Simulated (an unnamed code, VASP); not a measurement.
# Cross-check of InGaAsP (InP/GaAs(110) interface) between VASP and the unnamed code

Wanted: the spread between two codes on one cell, functional and k mesh. Of the first pair: The structure shown is the start of the unnamed-code relaxation below; VASP solves that cell, so the two are compared at the walk's first step.

Main program and level: unnamed code; plane waves, with VASP 6.6.1 beside it; PBE.

### Step 1. Set-up

The cell holds 32 atoms: 8 In, 8 P, 8 Ga and 8 As. Its edges and angles: a = 3.997 Å, b = 5.653 Å, c = 33.941 Å, α = 90.0°, β = 90.0°, γ = 90.0°. The structure's axis is c.

### Step 2. The unnamed code: relaxation, PBE

The unnamed code runs on its default PAW (the set named soft_2) files.

The two programs are compared at the cell with which this relaxation starts, whose forces are those of its first step.

File input.yaml:

```yaml
crystal:
  lattice:
    - [3.997274634, 0.0, 0.0]
    - [0.0, 5.653, 0.0]
    - [0.0, 0.0, 33.9411051019]
  atoms:
    - { symbol: In, position: [0.0, 0.009221925, 0.0] }
    - { symbol: P, position: [0.5, 0.740778075, 0.0] }
    - { symbol: In, position: [0.5, 0.509221925, 0.0646267645] }
    - { symbol: P, position: [0.0, 0.240778075, 0.0646267645] }
    - { symbol: In, position: [0.0, 0.009221925, 0.1292535291] }
    - { symbol: P, position: [0.5, 0.740778075, 0.1292535291] }
    - { symbol: In, position: [0.5, 0.509221925, 0.1938802936] }
    - { symbol: P, position: [0.0, 0.240778075, 0.1938802936] }
    - { symbol: In, position: [0.0, 0.009221925, 0.2585070581] }
    - { symbol: P, position: [0.5, 0.740778075, 0.2585070581] }
    - { symbol: In, position: [0.5, 0.509221925, 0.3231338227] }
    - { symbol: P, position: [0.0, 0.240778075, 0.3231338227] }
    - { symbol: In, position: [0.0, 0.009221925, 0.3877605872] }
    - { symbol: P, position: [0.5, 0.740778075, 0.3877605872] }
    - { symbol: In, position: [0.5, 0.509221925, 0.4523873517] }
    - { symbol: P, position: [0.0, 0.240778075, 0.4523873517] }
    - { symbol: Ga, position: [0.0, 0.001737675, 0.5148873517] }
    - { symbol: As, position: [0.5, 0.748262325, 0.5148873517] }
    - { symbol: Ga, position: [0.5, 0.501737675, 0.5752605872] }
    - { symbol: As, position: [0.0, 0.248262325, 0.5752605872] }
    - { symbol: Ga, position: [0.0, 0.001737675, 0.6356338227] }
    - { symbol: As, position: [0.5, 0.748262325, 0.6356338227] }
    - { symbol: Ga, position: [0.5, 0.501737675, 0.6960070581] }
    - { symbol: As, position: [0.0, 0.248262325, 0.6960070581] }
    - { symbol: Ga, position: [0.0, 0.001737675, 0.7563802936] }
    - { symbol: As, position: [0.5, 0.748262325, 0.7563802936] }
    - { symbol: Ga, position: [0.5, 0.501737675, 0.8167535291] }
    - { symbol: As, position: [0.0, 0.248262325, 0.8167535291] }
    - { symbol: Ga, position: [0.0, 0.001737675, 0.8771267645] }
    - { symbol: As, position: [0.5, 0.748262325, 0.8771267645] }
    - { symbol: Ga, position: [0.5, 0.501737675, 0.9375] }
    - { symbol: As, position: [0.0, 0.248262325, 0.9375] }
hamiltonian:
  xc: pbe
kpoints:
  mp_grid: { grid: [8, 6, 1] }
scf:
  occupations: { method: fermi_dirac, width: 0.01 }
  convergence: { dr2_threshold: 1.0e-09 }
output:
  eigenvalues: true
  write_potential: true
  write_density: true
  volumetric_format: npy
relax:
  cell: { fix: [a, b, alpha, beta, gamma] }
  f_tol: 0.01
  max_steps: 40
checkpoint:
  write: other_net.run
  compress: false
  write_wavefunctions: false
```

Command:

```
$ dft run input.yaml --threads 4 --pin off --max-ram 16384MiB --backend cpu --events-out ev --progress --plain --runs-dir out
```

Numbers of over 12 decimals in the logs are rounded to 6 here.

The log of the run:

```text
Engine: dft, x86_64-unknown-linux-gnu
Pseudopotentials: kind: paw
Pseudopotential: In, paw, valence charge 13, recommended cutoff 420 eV (normal), In.paw
Pseudopotential: P, paw, valence charge 5, recommended cutoff 420 eV (normal), P.paw
Pseudopotential: Ga, paw, valence charge 13, recommended cutoff 420 eV (normal), Ga.paw
Pseudopotential: As, paw, valence charge 15, recommended cutoff 420 eV (normal), As.paw
Functional definition: PBE
  parameter kappa = 0.804
  parameter beta = 0.066725
  exchange = pbe_x(kappa = kappa, mu = beta*pi^2/3)
  correlation = pbe_c(beta = beta)
Crystal: 32 atoms, lattice volume = 766.953 Å³
Basis set: ecut = 420 eV, 15071 PW (Γ), exchange–correlation on 54×80×480 points (8 copies of the dense FFT grid, shifted against one another)
Bands: 221, of which v1, the nominal top of the filled ones, is band 184 counted from 1 (183 counted from 0)
Symmetry: 4 space group operations
Space group: Pmn21 (ITA 31), of the structure as read, at distance tolerance 9.2e-5 Å
k-points: 20 of 48 (time reversal used)
Non-local potential: In, projectors of the file, l = 0: 2, l = 1: 2, l = 2: 2, l = 3: 2
Non-local potential: P, projectors of the file, l = 0: 2, l = 1: 2, l = 2: 2
Non-local potential: Ga, projectors of the file, l = 0: 2, l = 1: 2, l = 2: 3, l = 3: 1
Non-local potential: As, projectors of the file, l = 0: 2, l = 1: 2, l = 2: 3, l = 3: 1
PAW form: soft (Blöchl's): semilocal exchange-correlation on the pseudo side does not see the compensation charge
PAW one-centre angular grid: In, 590 points (default); XC on 64 Gauss nodes
PAW one-centre angular grid: P, 110 points (default); XC on 64 Gauss nodes
PAW one-centre angular grid: Ga, 590 points (default); XC on 64 Gauss nodes
PAW one-centre angular grid: As, 590 points (default); XC on 64 Gauss nodes
Initial density: superposition of atomic densities (neutral atoms: chi_scale 0, normalization atom), corrected by the library's trained network
Initial wavefunctions: pseudopotential atomic-orbital guess
Functional: x = pbe(κ = 0.804, μ = 0.219515), c = pbe(β = 0.066725)
SCF iter   1: F=—  HF=-119949.837465 eV  |F-HF|=—  |Δ(HF+E_count)|=         —  Δρ=1.70e-3  dr2=6.59e-2  ethr=1.77e-3  ⟨swp⟩=7.5  Hψ=18420  notcnv=0  defer=112
preconditioner: auto → Resta (q_TF=auto, 2.414 Å⁻¹)  ε∞=3.7  [insulator: Δε(μ)=0.301 eV  Ē_g=13.765 eV  σ=0.010 eV  W_gap=1.00  n_scr=192 (ndim 8)  ℏωp=22.8 eV  f_vac=0.048  D(μ)=0.00/eV (n_scr^D=0)  ε∞_Penn≈3.7]
SCF iter   2: F=—  HF=-119949.807230 eV  |F-HF|=—  |Δ(HF+E_count)|=   3.02e-2  Δρ=9.47e-4  dr2=1.65e-2  ethr=1.79e-5  ⟨swp⟩=3.0  Hψ=8455  notcnv=0  defer=620
SCF iter   3: F=—  HF=-119949.805745 eV  |F-HF|=—  |Δ(HF+E_count)|=   1.49e-3  Δρ=4.43e-4  dr2=6.56e-3  ethr=4.49e-6  ⟨swp⟩=2.9  Hψ=6840  notcnv=0  defer=620
SCF iter   4: F=—  HF=-119949.805745 eV  |F-HF|=—  |Δ(HF+E_count)|=   1.66e-8  Δρ=1.93e-4  dr2=6.74e-4  ethr=1.78e-6  ⟨swp⟩=2.9  Hψ=4654  notcnv=0  defer=620
SCF iter   5: F=—  HF=-119949.805991 eV  |F-HF|=—  |Δ(HF+E_count)|=   2.46e-4  Δρ=1.21e-4  dr2=2.72e-4  ethr=1.83e-7  ⟨swp⟩=2.9  Hψ=7028  notcnv=0  defer=620
SCF iter   6: F=—  HF=-119949.805989 eV  |F-HF|=—  |Δ(HF+E_count)|=   1.71e-6  Δρ=3.53e-5  dr2=1.24e-5  ethr=7.39e-8  ⟨swp⟩=2.0  Hψ=6682  notcnv=0  defer=620
SCF iter   7: F=—  HF=-119949.805970 eV  |F-HF|=—  |Δ(HF+E_count)|=   1.88e-5  Δρ=1.25e-5  dr2=1.96e-6  ethr=3.37e-9  ⟨swp⟩=2.9  Hψ=7540  notcnv=0  defer=620
SCF iter   8: F=—  HF=-119949.805972 eV  |F-HF|=—  |Δ(HF+E_count)|=   1.73e-6  Δρ=4.71e-6  dr2=7.42e-7  ethr=5.32e-10  ⟨swp⟩=2.5  Hψ=7602  notcnv=0  defer=620
SCF iter   9: F=—  HF=-119949.805972 eV  |F-HF|=—  |Δ(HF+E_count)|=   2.76e-7  Δρ=1.55e-6  dr2=2.96e-8  ethr=2.02e-10  ⟨swp⟩=2.0  Hψ=6519  notcnv=0  defer=620
SCF iter  10: F=—  HF=-119949.805972 eV  |F-HF|=—  |Δ(HF+E_count)|=   3.19e-8  Δρ=5.94e-7  dr2=5.70e-9  ethr=8.04e-12  ⟨swp⟩=3.0  Hψ=7804  notcnv=0  defer=620
SCF iter  11: F=-119949.805972 eV  HF=-119949.805972 eV  |F-HF|=5.97e-10  |Δ(HF+E_count)|=   8.24e-9  Δρ=2.04e-7  dr2=6.12e-10  ethr=1.00e-12  ⟨swp⟩=14.1  Hψ=33527  notcnv=0
SCF 1 converged in 11 iterations: F = -119949.805972 eV  dr2 = 6.12e-10
  greatest PAW one-centre occupation: 0.999 electrons in one spin orbital (limit 2), on the As atom at site 17 (counted from 0), in its partial waves of l = 2
relax step   1: F+E_penalty+E_count = -119949.80597206 eV  Δ(F+E_penalty+E_count) = +0.000e0 eV  max|allowed force component| = 8.385e-1 eV/Å  Δτ_max = 0.0000 Å  P = +3.040 GPa  Ω = 766.953 Å³  fix = [a, b, alpha, beta, gamma]  reactions: a +5.230, b +3.731 GPa  (11 SCF iters, accepted)
Crystal: 32 atoms, lattice volume = 767.647 Å³
Basis set: ecut = 420 eV, 15087 PW (Γ), exchange–correlation on 54×80×480 points (8 copies of the dense FFT grid, shifted against one another)
Initial density: handed on by an earlier stage of this run
[...]
k-point 2: bands = [... 180 lower, 6.9064, 6.9232, 6.9258, 6.9312, 9.0139, 9.0447, 9.0517, 9.3934, ... 33 higher]
  k-point 19: bands = [... 180 lower, 6.3427, 6.3427, 6.5488, 6.5488, 8.4560, 8.4560, 9.2965, 9.2965, ... 33 higher]
--- Relaxed structure (5 steps of the walk, 5 accepted, 1 SCFs on fresh bases) ---
  F+E_penalty+E_count = -119950.06246914 eV   max|allowed force component| = 3.783e-3 eV/Å   (the final SCF, on the basis selected at the relaxed cell)
  cell:  # Å, volume = 766.2373 Å³
    - [3.997274634, 0, 0]
    - [0, 5.653, 0]
    - [0, 0, 33.909418]
  atoms:
    - { symbol: In, position: [-2.796952745028351e-18, -0.00265403, 0.000202397] }
    - { symbol: P, position: [0.500000, 0.726452, -0.00131653] }
    - { symbol: In, position: [0.500000, 0.494597, 0.063737] }
    - { symbol: P, position: [-3.5512596184745846e-18, 0.225699, 0.065022] }
    - { symbol: In, position: [-3.5954387781366864e-18, -0.00604443, 0.129630] }
    - { symbol: P, position: [0.500000, 0.725387, 0.128713] }
    - { symbol: In, position: [0.500000, 0.494118, 0.193453] }
    - { symbol: P, position: [-3.559321174609608e-18, 0.225665, 0.194193] }
    - { symbol: In, position: [-3.557262158147612e-18, -0.00588233, 0.258934] }
    - { symbol: P, position: [0.500000, 0.725665, 0.258195] }
    - { symbol: In, position: [0.500000, 0.493956, 0.322757] }
    - { symbol: P, position: [-3.62483622674447e-18, 0.225387, 0.323674] }
    - { symbol: In, position: [-3.444267891372586e-18, -0.00540256, 0.388651] }
    - { symbol: P, position: [0.500000, 0.725699, 0.387365] }
    - { symbol: In, position: [0.500000, 0.497346, 0.452185] }
    - { symbol: P, position: [-3.373943465716345e-18, 0.226452, 0.453704] }
    - { symbol: Ga, position: [2.9914274579350497e-18, 0.014439, 0.514152] }
    - { symbol: As, position: [0.500000, 0.764491, 0.516075] }
    - { symbol: Ga, position: [0.500000, 0.515833, 0.575858] }
    - { symbol: As, position: [3.519485620522478e-18, 0.263206, 0.574580] }
    - { symbol: Ga, position: [3.448522805733955e-18, 0.016380, 0.635107] }
    - { symbol: As, position: [0.500000, 0.763121, 0.635994] }
    - { symbol: Ga, position: [0.500000, 0.516365, 0.696353] }
    - { symbol: As, position: [3.4577613040455222e-18, 0.262944, 0.695647] }
    - { symbol: Ga, position: [3.4449484067380152e-18, 0.016365, 0.756034] }
    - { symbol: As, position: [0.500000, 0.762944, 0.756741] }
    - { symbol: Ga, position: [0.500000, 0.516380, 0.817280] }
    - { symbol: As, position: [3.49943248322434e-18, 0.263121, 0.816393] }
    - { symbol: Ga, position: [3.319738541674316e-18, 0.015833, 0.876530] }
    - { symbol: As, position: [0.500000, 0.763206, 0.877807] }
    - { symbol: Ga, position: [0.500000, 0.514439, 0.938235] }
    - { symbol: As, position: [3.821965438356576e-18, 0.264491, 0.936312] }
```

The job ended after 11 min (4 threads of Intel Xeon Platinum 8259CL at 2.50GHz (Skylake/Cascade Lake), shared host; peak memory 4.8 GiB).

### Step 3. VASP: single point, PBE, start cell, pair 1

The same cell, functional, mesh and smearing now go to VASP, with its own data sets.

Lines of VASP's logs that name or quote its potential files are left out.

File INCAR:

```
SYSTEM = InGaAsP
PREC = Accurate
ENCUT = 400
EDIFF = 1E-06
NELM = 120
ISMEAR = -1
SIGMA = 0.01
LREAL = Auto
ALGO = Normal
GGA = PE
NBANDS = 168
LORBIT = 11
LWAVE = .FALSE.
LCHARG = .FALSE.
ISIF = 2
LASPH = .TRUE.
GGA_COMPAT = .FALSE.
EFERMI = MIDGAP
KPAR = 4
```

File POSCAR:

```
InGaAsP
1.0
    3.9972750000      0.0000000000      0.0000000000
    0.0000000000      5.6530000000      0.0000000000
    0.0000000000      0.0000000000     33.9411050000
In P Ga As
8 8 8 8
Direct
    0.0000000000      0.0092220060      0.0000000000
    0.4999998749      0.5092220060      0.0646267704
    0.0000000000      0.0092220060      0.1292535408
    0.4999998749      0.5092220060      0.1938802817
    0.0000000000      0.0092220060      0.2585070521
    0.4999998749      0.5092220060      0.3231338225
    0.0000000000      0.0092220060      0.3877605929
    0.4999998749      0.5092220060      0.4523873633
    0.4999998749      0.7407779940      0.0000000000
    0.0000000000      0.2407779940      0.0646267704
    0.4999998749      0.7407779940      0.1292535408
    0.0000000000      0.2407779940      0.1938802817
    0.4999998749      0.7407779940      0.2585070521
    0.0000000000      0.2407779940      0.3231338225
    0.4999998749      0.7407779940      0.3877605929
    0.0000000000      0.2407779940      0.4523873633
    0.0000000000      0.0017376614      0.5148873615
    0.4999998749      0.5017376614      0.5752605874
    0.0000000000      0.0017376614      0.6356338133
    0.4999998749      0.5017376614      0.6960070687
    0.0000000000      0.0017376614      0.7563802946
    0.4999998749      0.5017376614      0.8167535205
    0.0000000000      0.0017376614      0.8771267759
    0.4999998749      0.5017376614      0.9375000018
    0.4999998749      0.7482623386      0.5148873615
    0.0000000000      0.2482623386      0.5752605874
    0.4999998749      0.7482623386      0.6356338133
    0.0000000000      0.2482623386      0.6960070687
    0.4999998749      0.7482623386      0.7563802946
    0.0000000000      0.2482623386      0.8167535205
    0.4999998749      0.7482623386      0.8771267759
    0.0000000000      0.2482623386      0.9375000018
```

File KPOINTS:

```
Automatic mesh
0
Gamma
8 6 1
0 0 0
```

PAW data sets: In_d, P, Ga_d and As (PBE family, release 64).

Command:

```
$ mpirun -np 4 vasp_std
```

The log of the run:

```text
[banner, memory and clock lines left out]
running    4 mpi-ranks, on    1 nodes
[...]
LDA part: xc-table for (Slater+PW92), standard interpolation
 POSCAR, INCAR and KPOINTS ok, starting setup
[...]
entering main loop
       N       E                     dE             d eps       ncg     rms          rms(c)
DAV:   1     0.324371090479E+04    0.32437E+04   -0.10195E+05  6736   0.189E+03
DAV:   2     0.603236489117E+03   -0.26405E+04   -0.25782E+04  6896   0.563E+02
DAV:   3    -0.492734590365E+02   -0.65251E+03   -0.61428E+03  7840   0.241E+02
DAV:   4    -0.131437942623E+03   -0.82164E+02   -0.79529E+02  8392   0.769E+01
[...]
DAV:  15    -0.132320812730E+03   -0.49361E-05   -0.65902E-05  9592   0.676E-02    0.252E-02
DAV:  16    -0.132320817890E+03   -0.51592E-05   -0.40321E-05  7880   0.237E-02    0.132E-02
DAV:  17    -0.132320818120E+03   -0.23041E-06   -0.43083E-06  5352   0.229E-02
   1 F= -.13232082E+03 E0= -.13232082E+03  d E =-.314150E-07
```

From OUTCAR (step 3):

```text
  Total       24.9657573     17.7196486      0.5554738      0.0000000      0.0000000      0.0000000
  in kB       52.1538456     37.0166146      1.1603931      0.0000000      0.0000000      0.0000000
  external PRESSURE =      30.1102845 kB  Pullay stress =       0.0000000 kB

 POSITION                                       TOTAL-FORCE (eV/Angst)
 -----------------------------------------------------------------------------------
      0.00000      0.05213      0.00000         0.000000     -0.500453      0.816068
      1.99864      2.87863      2.19350         0.000000      0.005719     -0.003415
      0.00000      0.05213      4.38701         0.000000      0.009749     -0.003844
      1.99864      2.87863      6.58051         0.000000     -0.001795      0.000343
      0.00000      0.05213      8.77401         0.000000     -0.001795     -0.000343
      1.99864      2.87863     10.96752         0.000000      0.009749      0.003844
      0.00000      0.05213     13.16102         0.000000      0.005719      0.003415
      1.99864      2.87863     15.35453         0.000000     -0.500453     -0.816068
      1.99864      4.18762      0.00000         0.000000     -0.525282     -0.634118
      0.00000      1.36112      2.19350         0.000000     -0.047747      0.036757
      1.99864      4.18762      4.38701         0.000000     -0.005854      0.001674
      0.00000      1.36112      6.58051         0.000000     -0.001722      0.001893
      1.99864      4.18762      8.77401         0.000000     -0.001722     -0.001893
      0.00000      1.36112     10.96752         0.000000     -0.005854     -0.001674
[...]
-----------------------------------------------------------------------------------
    total drift:                                0.002117     -0.006197      0.002002

  FREE ENERGIE OF THE ION-ELECTRON SYSTEM (eV)
  ---------------------------------------------------
  free  energy   TOTEN  =      -132.3208181201 eV

  energy  without entropy=     -132.3208180887  energy(sigma->0) =     -132.32081810

[... 3 further parts left out ...]
[key lines of the parts left out:]
E-fermi :   4.9112
```

The run ends at a pressure of 3.01 GPa, with forces up to 1.1 eV/Å.

### Step 4. Comparison

Known differences besides the potentials themselves: the data sets hold 368 valence electrons in the unnamed code (on its default PAW (the set named soft_2) files) and 288 in VASP; the cutoff is 420 eV in the unnamed code and 400 eV in VASP (PREC = Accurate, projectors in real space). Total energies have different zeros and are not compared.

Forces on 7 of the 32 atoms, those with the largest forces and the largest differences (eV/Å; atoms numbered as in POSCAR):

| atom | unnamed code x, y, z | VASP x, y, z |
| --- | --- | --- |
| In1 | 0.000, -0.491, 0.805 | 0.000, -0.500, 0.816 |
| In8 | 0.000, -0.491, -0.805 | 0.000, -0.500, -0.816 |
| P9 | 0.000, -0.530, -0.639 | 0.000, -0.525, -0.634 |
| P16 | 0.000, -0.530, 0.639 | 0.000, -0.525, 0.634 |
| Ga24 | 0.000, 0.335, 0.585 | 0.000, 0.343, 0.595 |
| As25 | 0.000, 0.686, 0.838 | 0.000, 0.680, 0.835 |
| As32 | 0.000, 0.686, -0.838 | 0.000, 0.680, -0.835 |

The forces differ by 3.6 meV/Å r.m.s., which is 1.4 % of the r.m.s. force of 0.260 eV/Å (both taken over all components).

### Step 5. The unnamed code: relaxation, PBE

This run makes the geometry at which the two programs are then compared.

The structure compared here is the end of the unnamed-code relaxation.

This is the run of step 2 again, met here at its other cell.

[end of part 1 of 2]

[Lines on the potential files, build, host, timing and source positions are cut from VASP's logs without a mark.]

[Logs are printed without paths, hosts, clocks, repeated set-up lines and the standing remarks that a program may print on its own settings, such as how far it seeks lower states.]

[Hosts, paths, dates, database ids (printed as entryN), source tags and the programs' standing remarks are cut or masked in the printed files.]

[VASP runs that did not converge can be left out without a line of their own.]
